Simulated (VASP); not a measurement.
```
CsI
1.0
    4.66140     0.00000     0.00000
    0.00000     4.66140     0.00000
    0.00000     0.00000     4.66140
Cs I
1 1
Direct
  0.00000   0.00000   0.00000
  0.50000   0.50000   0.50000
```

The base run (VASP): PBE GGA, plane waves, VASP's PBE PAW potentials (set 64). Run with 400 eV cut-off, 5×5×5 Γ-centred mesh, Gaussian smearing of 0.050 eV, potentials Cs_sv I.

One setting is varied; ΔE counts from the most expensive setting. The base run took about 5 core-seconds. Costs are core time on shared hosts, one run each; read them as rough ratios.

The pressure holds a Pulay error that falls with the cut-off, as the column shows.

```
setting      cost over the base run  electronic steps  ΔE (meV/atom)  pressure (GPa)
-----------  ----------------------  ----------------  -------------  --------------
ENCUT = 200    within a factor of 2                12            1.4           -0.22
ENCUT = 350    within a factor of 2                12            0.1            0.04
base run                  reference                12            0.1            0.05
ENCUT = 450    within a factor of 2                12            0.0            0.06
ENCUT = 600    within a factor of 2                12            0.0            0.06
ENCUT = 750                       ?                12            0.0            0.07
ENCUT = 800           about 3 times                12            0.0            0.07
```

Problem. Fill in the missing entries.

Solution. 
- ENCUT = 750, cost over the base run: about 2 times

Left out are runs that failed, have no time on record or changed the cell.

The compound is CsI in the CsCl type structure. The cell was not relaxed at this level.
